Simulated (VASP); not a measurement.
Computed with PBE GGA, VASP's PBE PAW potentials (set 64) (plane waves; VASP 6.6.1).

VASP ran on this input.

### INCAR
```
ALGO=Normal
DIPOL=0.5 0.5 0.5
EDIFF=1E-6
ENCUT=400
GGA=PE
IDIPOL=3
ISMEAR=0
LASPH=T
LCHARG=F
LDIPOL=T
LMAXMIX=4
LORBIT=11
LREAL=F
LVHAR=T
LWAVE=F
NELM=100
NELMIN=4
PREC=Normal
SIGMA=0.05
SYSTEM=SrTe(110) slab
```

**POSCAR**
```
SrTe(110) slab
1
    4.7546642576     0.0000000000     0.0000000000
    0.0000000000     6.7241109100     0.0000000000
    0.0000000000     0.0000000000    29.4083867144
Te Sr
6 6
Direct
  0.5000000000   0.0000000000   0.2953051467
  0.5000000000   0.0000000000   0.4583207764
  0.0000000000   0.5000000000   0.3797754300
  0.5000000000   0.0000000000   0.6202245700
  0.0000000000   0.5000000000   0.5416792236
  0.0000000000   0.5000000000   0.7046948533
  0.5000000000   0.5000000000   0.3059284189
  0.0000000000   0.0000000000   0.3733325749
  0.5000000000   0.5000000000   0.4626803586
  0.0000000000   0.0000000000   0.5373196414
  0.5000000000   0.5000000000   0.6266674251
  0.0000000000   0.0000000000   0.6940715811
```

### KPOINTS
```
Automatic mesh
0
Gamma
4 3 1
0 0 0
```

POTCAR, in this order: Te Sr_sv (PBE.64 set). Program: vasp_std. Read from the step before: WAVECAR.

What VASP printed:

**OSZICAR**
```
       N       E                     dE             d eps       ncg     rms          rms(c)
DAV:   1    -0.473261694146E+02   -0.47326E+02   -0.96715E-06   918   0.893E-03    0.557E-03
DAV:   2    -0.473261693414E+02    0.73183E-07   -0.16011E-06   607   0.372E-03    0.287E-03
DAV:   3    -0.473261692676E+02    0.73816E-07   -0.34048E-07   495   0.188E-03    0.198E-03
DAV:   4    -0.473261692367E+02    0.30828E-07   -0.28665E-07   490   0.160E-03
   1 F= -.47326169E+02 E0= -.47326169E+02  d E =-.646587E-17
```

File OUTCAR:
```
------------------------ aborting loop because EDIFF is reached ----------------------------------------
  FORCE on cell =-STRESS in cart. coord.  units (eV):
  Direction    XX          YY          ZZ          XY          YZ          ZX
  --------------------------------------------------------------------------------------
  Total        2.3221173     -5.8064438     -0.2692483      0.0000000      0.0000000      0.0000000
  in kB        3.9570252     -9.8945236     -0.4588150      0.0000000      0.0000000      0.0000000
  external PRESSURE =      -2.1321045 kB  Pullay stress =       0.0000000 kB
  volume of cell :      940.21
      direct lattice vectors                 reciprocal lattice vectors
     4.754664258  0.000000000  0.000000000     0.210319792  0.000000000  0.000000000
     0.000000000  6.724110910  0.000000000     0.000000000  0.148718546  0.000000000
     0.000000000  0.000000000 29.408386714     0.000000000  0.000000000  0.034003905
 POSITION                                       TOTAL-FORCE (eV/Angst)
 -----------------------------------------------------------------------------------
      2.37733      0.00000      8.68445         0.000000      0.000000      0.017090
      2.37733      0.00000     13.47847         0.000000      0.000000     -0.004194
      0.00000      3.36206     11.16858         0.000000      0.000000     -0.001677
      2.37733      0.00000     18.23980         0.000000      0.000000      0.001677
      0.00000      3.36206     15.92991         0.000000      0.000000      0.004194
      0.00000      3.36206     20.72394         0.000000      0.000000     -0.017090
      2.37733      3.36206      8.99686         0.000000      0.000000      0.000304
      0.00000      0.00000     10.97911         0.000000      0.000000     -0.006321
      2.37733      3.36206     13.60668         0.000000      0.000000      0.013677
      0.00000      0.00000     15.80170         0.000000      0.000000     -0.013677
      2.37733      3.36206     18.42928         0.000000      0.000000      0.006321
      0.00000      0.00000     20.41153         0.000000      0.000000     -0.000304
 -----------------------------------------------------------------------------------
    total drift:                                0.000000     -0.000000      0.000000
  FREE ENERGIE OF THE ION-ELECTRON SYSTEM (eV)
  ---------------------------------------------------
  free  energy   TOTEN  =       -47.3261692367 eV

  energy  without entropy=      -47.3261692367  energy(sigma->0) =      -47.32616924

 total charge

# of ion       s       p       d       tot
------------------------------------------
    1        1.342   2.088   0.004   3.433
    2        1.337   2.135   0.004   3.476
    3        1.338   2.151   0.004   3.493
    4        1.338   2.151   0.004   3.493
    5        1.337   2.135   0.004   3.476
    6        1.342   2.088   0.004   3.433
    7        2.013   5.747   0.180   7.940
    8        2.010   5.762   0.183   7.956
    9        2.008   5.762   0.181   7.951
   10        2.008   5.762   0.181   7.951
   11        2.010   5.762   0.183   7.956
   12        2.013   5.747   0.180   7.940
--------------------------------------------------
tot         20.095  47.291   1.111  68.497
```
(Selected blocks of OUTCAR.)

The cell is a thin slab with vacuum, built from SrTe (rock salt): (110) face.
